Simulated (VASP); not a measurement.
Wanted: the native input for a VASP 6.6.1 run.

- Task: relaxation of cell and atoms
- Functional: PBE
- Potentials or basis: VASP PAW PBE potentials, release 64 (Cd, Te, O)
- Cutoff: 520 eV
- k mesh: 4 × 4 × 2
- Occupations: gaussian, width 0.15 eV
- Spin: no spin polarisation
- Further INCAR settings: PREC = Normal; ALGO = Fast; EDIFF = 0.0001; IBRION = 2; EDIFFG = -0.08; NSW = 24; ISIF = 3

The structure of Cd2TeO lies in POSCAR:

```
Cd2TeO
1.0
    4.6267729300      0.0000000000      0.0000000000
   -2.3133864600      4.0069028900      0.0000000000
    0.0000000000      0.0000000000     11.4246790100
Cd Te O
4 2 2
Direct
    0.3333333300      0.6666666700      0.9605100200
    0.6666666700      0.3333333300      0.4605100200
    0.3333333300      0.6666666700      0.5394899800
    0.6666666700      0.3333333300      0.0394899800
    0.0000000000      0.0000000000      0.0000000000
    0.0000000000      0.0000000000      0.5000000000
    0.3333333300      0.6666666700      0.2500000000
    0.6666666700      0.3333333300      0.7500000000
```

The cell was built by a generator and needn't be a form met in nature.

The input as run:

INCAR

```
PREC = Normal
ENCUT = 520
EDIFF = 1E-4
ISMEAR = 0
SIGMA = 0.15
LREAL = F
LASPH = T
NELM = 60
ALGO = Fast
ISIF = 3
LWAVE = F
LCHARG = F
GGA = PE
IBRION = 2
NSW = 24
EDIFFG = -0.08
```

KPOINTS

```
Automatic mesh
0
Gamma
  4 4 2
```

Potentials or basis: VASP PAW PBE potentials, release 64 (Cd, Te, O).

Launch:

```sh
$ cat potpaw_PBE.64/Cd/POTCAR potpaw_PBE.64/Te/POTCAR potpaw_PBE.64/O/POTCAR > POTCAR
$ mpirun -np 1 vasp_std > vasp.out
```

It gave:

The relaxed volume is 21.90 Å³/atom, the relaxed cell is a = 5.405 Å, b = 5.405 Å, c = 6.922 Å, α = 90.00°, β = 90.00°, γ = 120.00° and the space group after relaxing (to 0.05 Å) is P6_3/mmc (No. 194). The energy gained by relaxing is 967.8 meV/atom, the ionic steps are 18 and the pressure after relaxing is 0.1 GPa. The band gap on the k mesh is none (metal or under the smearing width).

Caveat: the k mesh is coarse (spacing up to 0.39 Å⁻¹), so the values aren't converged; the volume moved by over 15 % at a fixed basis, so the end points are rough.

It took 5 min on 1 thread of Intel(R) Xeon(R) 6975P-C (Granite Rapids), on a shared host, peak memory 0.27 GiB.
